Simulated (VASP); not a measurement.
# PtI4 (R-3m) in VASP: relaxation of cell and atoms with PBE

Aim: the relaxation of cell and atoms of PtI4 with PBE.

Everything below comes from runs of VASP 6.6.1. Logs are shortened: lines on timing, memory, paths and dates and some standing lists are left out, and cuts for length are marked.

## Step 1: The cell of the first run

It takes space group R-3m (No. 166, trigonal). The conventional cell has a = 6.750 Å, b = 6.750 Å, c = 14.889 Å, α = 90.00°, β = 90.00°, γ = 120.00°. Within 4.4 Å of Pt (site symmetry -3m) lie 6 I at 3.38 Å. Within 4.2 Å of I (site symmetry 2/m) lie 6 I at 3.16 to 3.38 Å and 2 Pt at 3.38 Å. Within 4.2 Å of I (site symmetry -3m) lie 6 I at 3.16 Å.

The cell was generated, and may not be a known phase.

## Step 2: Relaxation of cell and atoms, PBE

INCAR

```
SYSTEM = PtI4
  PREC = Accurate
  ENCUT = 500
  EDIFF = 1E-7
  ISMEAR = 0
  SIGMA = 0.15
  LREAL = .FALSE.
  LASPH = .TRUE.
  NELM = 120
  ALGO = Normal
  ISIF = 3
  LWAVE = .FALSE.
  LCHARG = .FALSE.
  GGA = PE
  IBRION = 2
  NSW = 36
  EDIFFG = -0.08
  GGA_COMPAT = .FALSE.
  NELMIN = 4
```

KPOINTS

```
Automatic mesh
0
G
  2 2 2
  0 0 0
```

POSCAR

```
PtI4
1.0
    3.3752422500      1.9486970200      4.9630479400
   -3.3752422500      1.9486970200      4.9630479400
    0.0000000000     -3.8973940500      4.9630479400
Pt I
1 4
Direct
    0.5000000000      0.5000000000      0.5000000000
    0.0000000000      0.0000000000      0.5000000000
    0.5000000000      0.0000000000      0.0000000000
    0.0000000000      0.5000000000      0.0000000000
    0.0000000000      0.0000000000      0.0000000000
```

Potentials or basis: VASP PAW PBE potentials, release 64 (Pt, I).

Started as:

```
$ cat potpaw_PBE.64/Pt/POTCAR potpaw_PBE.64/I/POTCAR > POTCAR
$ mpirun -np 1 vasp_std > vasp.out
```

OUTCAR:

```text
SYSTEM = PtI4
   PREC = Accurate
   ENCUT = 500
   EDIFF = 1E-7
   ISMEAR = 0
   LREAL = .FALSE.
   LASPH = .TRUE.
   NELM = 120
   ISIF = 3
   GGA = PE
   IBRION = 2
   NSW = 36
   EDIFFG = -0.08
   NELMIN = 4

 ion  position               nearest neighbor table
   1  0.500  0.500  0.500-   2 3.38   2 3.38   3 3.38   3 3.38   4 3.38   4 3.38
   2  0.000  0.000  0.500-   5 3.16   5 3.16   1 3.38   1 3.38   4 3.38   4 3.38   3 3.38   3 3.38

   3  0.500  0.000  0.000-   5 3.16   5 3.16   4 3.38   4 3.38   1 3.38   2 3.38   2 3.38   1 3.38

   4  0.000  0.500  0.000-   5 3.16   5 3.16   3 3.38   3 3.38   1 3.38   2 3.38   1 3.38   2 3.38

   5  0.000  0.000  0.000-   3 3.16   4 3.16   4 3.16   3 3.16   2 3.16   2 3.16

  LATTYP: Found a trigonal (rhomboedric) cell.
 ALAT       =     6.3104298726
 COS(alpha) =     0.4278340573

  Lattice vectors:

 A1 = (   3.3752422500,   1.9486970200,   4.9630479400)
 A2 = (  -3.3752422500,   1.9486970200,   4.9630479400)
 A3 = (   0.0000000000,  -3.8973940500,   4.9630479400)

Analysis of symmetry for initial positions (statically):
=====================================================================
 Subroutine PRICEL returns:
 Original cell was already a primitive cell.

 Routine SETGRP: Setting up the symmetry group for a
 trigonal (rhombohedral) supercell.

 Subroutine GETGRP returns: Found 12 space group operations
 (whereof 12 operations were pure point group operations)
 out of a pool of 12 trial point group operations.

The static configuration has the point symmetry D_3d.

Analysis of symmetry for dynamics (positions and initial velocities):
=====================================================================
 Subroutine PRICEL returns:
 Original cell was already a primitive cell.

 Routine SETGRP: Setting up the symmetry group for a
 trigonal (rhombohedral) supercell.

 Subroutine GETGRP returns: Found 12 space group operations
 (whereof 12 operations were pure point group operations)
 out of a pool of 12 trial point group operations.

The dynamic configuration has the point symmetry D_3d.

[... 142 lines left out ...]
  in kB       -6.0665210     -6.0665210     -2.4170169      0.0000000      0.0000000      0.0000000
  external PRESSURE =      -4.8500196 kB  Pullay stress =       0.0000000 kB

 VOLUME and BASIS-vectors are now :
 -----------------------------------------------------------------------------
  energy-cutoff  :      500.00
  volume of cell :      195.86
      direct lattice vectors                 reciprocal lattice vectors
     3.375242250  1.948697020  4.963047940     0.148137515  0.085527234  0.067163029
    -3.375242250  1.948697020  4.963047940    -0.148137515  0.085527234  0.067163029
     0.000000000 -3.897394050  4.963047940     0.000000000 -0.171054468  0.067163029

 POSITION                                       TOTAL-FORCE (eV/Angst)
 -----------------------------------------------------------------------------------
      0.00000     -0.00000      7.44457        -0.000000      0.000000      0.000000
      0.00000     -1.94870      2.48152         0.000000      0.000000     -0.000000
      1.68762      0.97435      2.48152         0.000000     -0.000000     -0.000000
     -1.68762      0.97435      2.48152        -0.000000     -0.000000      0.000000
      0.00000      0.00000      0.00000         0.000000     -0.000000      0.000000
 -----------------------------------------------------------------------------------
    total drift:                                0.000000     -0.000000      0.000000

  FREE ENERGIE OF THE ION-ELECTRON SYSTEM (eV)
  ---------------------------------------------------
  free  energy   TOTEN  =        -8.4902557797 eV

  energy  without entropy=       -8.4653930356  energy(sigma->0) =       -8.47782441

--------------------------------------- Ionic step        2  -------------------------------------------

 number of electron      37.9999999 magnetization

 Free energy of the ion-electron system (eV)
  ---------------------------------------------------
  ext. energy  EPLUGINS =         0.00000000
  ---------------------------------------------------
  free energy    TOTEN  =        -8.49650963 eV

  energy without entropy =       -8.47069586  energy(sigma->0) =       -8.48360275

 E-fermi :   4.0150     XC(G=0):  -8.2342

 val. band max:        3.9015832926   @ k =   0.5000   0.5000   0.5000
 cond. band min:       4.1553692289   @ k =   0.5000   0.0000   0.0000
 fundamental gap:      0.2537859364
 Fermi energy:         4.0149548744

 k-point     1 :       0.0000    0.0000    0.0000
  band No.  band energies     occupation
      1     -11.3856      2.00000
      2      -8.8218      2.00000
      3      -8.8218      2.00000
      4      -8.8060      2.00000
      5      -3.7151      2.00000
      6      -1.6200      2.00000
[... 93 lines left out ...]
     22       3.9016      1.71488
     23       8.1058      0.00000

------------------------ aborting loop because EDIFF is reached ----------------------------------------

  FORCE on cell =-STRESS in cart. coord.  units (eV):
  Direction    XX          YY          ZZ          XY          YZ          ZX
  --------------------------------------------------------------------------------------
  -------------------------------------------------------------------------------------
  Total       -0.1144889     -0.1144889      0.2916424      0.0000000     -0.0000000      0.0000000
  in kB       -0.9528012     -0.9528012      2.4271113      0.0000000     -0.0000000      0.0000000
  external PRESSURE =       0.1738363 kB  Pullay stress =       0.0000000 kB

 VOLUME and BASIS-vectors are now :
 -----------------------------------------------------------------------------
  energy-cutoff  :      500.00
  volume of cell :      192.52
      direct lattice vectors                 reciprocal lattice vectors
     3.351090742  1.934753140  4.948898875     0.149205151  0.086143634  0.067355050
    -3.351090742  1.934753140  4.948898875    -0.149205151  0.086143634  0.067355050
     0.000000000 -3.869506291  4.948898875     0.000000000 -0.172287268  0.067355050

 POSITION                                       TOTAL-FORCE (eV/Angst)
 -----------------------------------------------------------------------------------
      0.00000     -0.00000      7.42335        -0.000000     -0.000000      0.000000
     -3.35109     -0.00000      7.42335         0.000000      0.000000     -0.000000
     -1.67555     -0.96738     12.37225        -0.000000      0.000000     -0.000000
      1.67555      2.90213      7.42335        -0.000000     -0.000000      0.000000
     -3.35109      1.93475      4.94890        -0.000000     -0.000000     -0.000000
 -----------------------------------------------------------------------------------
    total drift:                                0.000000     -0.000000     -0.000000

  FREE ENERGIE OF THE ION-ELECTRON SYSTEM (eV)
  ---------------------------------------------------
  free  energy   TOTEN  =        -8.4965096311 eV

  energy  without entropy=       -8.4706958612  energy(sigma->0) =       -8.48360275

 reached required accuracy - stopping structural energy minimisation
```

OSZICAR:

```text
N       E                     dE             d eps       ncg     rms          rms(c)
DAV:   1     0.231940320059E+03    0.23194E+03   -0.14583E+04   184   0.131E+03
DAV:   2     0.866084302934E+01   -0.22328E+03   -0.21626E+03   258   0.214E+02
DAV:   3    -0.852811857487E+01   -0.17189E+02   -0.16885E+02   219   0.637E+01
[... 20 lines left out ...]
DAV:   6    -0.849650270742E+01   -0.13824E-05   -0.61535E-05   223   0.443E-02    0.274E-01
DAV:   7    -0.849650725954E+01   -0.45521E-05   -0.12523E-04   198   0.564E-02    0.666E-02
DAV:   8    -0.849650899602E+01   -0.17365E-05   -0.74610E-06   221   0.153E-02    0.276E-02
DAV:   9    -0.849650966091E+01   -0.66489E-06   -0.12885E-06   198   0.616E-03    0.717E-03
DAV:  10    -0.849650963107E+01    0.29844E-07   -0.46646E-07   175   0.345E-03
   2 F= -.84965096E+01 E0= -.84836027E+01  d E =-.625385E-02
```

Wall time 63 s (1 thread of Intel Xeon 8481C, shared host); peak memory 0.33 GiB.

What came out:

```yaml
Free_energy: -8.4965 eV
Relaxed_volume: 38.50 Å³/atom
Relaxed_cell: a = 6.282 Å, b = 6.282 Å, c = 6.282 Å, α = 64.48°, β = 64.48°, γ = 64.48°
Space_group_after_relaxing_to_0.1_Å: R-3m (No. 166)
Energy_gained_by_relaxing: 1.3 meV/atom
Ionic_steps: 2
Pressure_after_relaxing: 0.0 GPa
Band_gap_on_the_k_mesh: zero (bands 19 and 20 overlap by 0.52 eV)
```

The path:
```csv
step,energy change (eV),largest force (eV/Å),pressure (GPa),volume (Å³)
1,0.0000,0.0000,-0.49,195.86
2,-0.0063,0.0000,0.02,192.52
```

Final structure:
```xyz
5
Lattice="3.3511 1.9348 4.9489 -3.3511 1.9348 4.9489 0.0000 -3.8695 4.9489" Properties=species:S:1:pos:R:3 pbc="T T T"
Pt    0.0000    0.0000    7.4233
I    -3.3511    0.0000    7.4233
I    -1.6755   -0.9674   12.3722
I     1.6755    2.9021    7.4233
I    -3.3511    1.9348    4.9489
```

Levels at points of the mesh, in eV from the Fermi level:
```tsv
k point	band 17	band 18	band 19	band 20	band 21	band 22
(0.00, 0.00, 0.00)	-0.55	-0.41	-0.41	0.30	0.30	0.82
(0.50, 0.00, 0.00)	-0.70	-0.48	0.14	0.38	0.73	1.37
(0.50, 0.50, 0.00)	-0.76	-0.65	-0.49	0.33	0.43	1.37
(0.50, 0.50, 0.50)	-0.81	-0.81	-0.80	-0.38	-0.11	-0.11
```

Caveat: the k points lie up to 0.58 Å⁻¹ apart in the final cell, too coarse for converged energies and pressures of a metal; spin-orbit coupling is left out, which moves the levels of the heavy elements.

The gap in the log of VASP goes by the Fermi energy; the results here count the filled bands.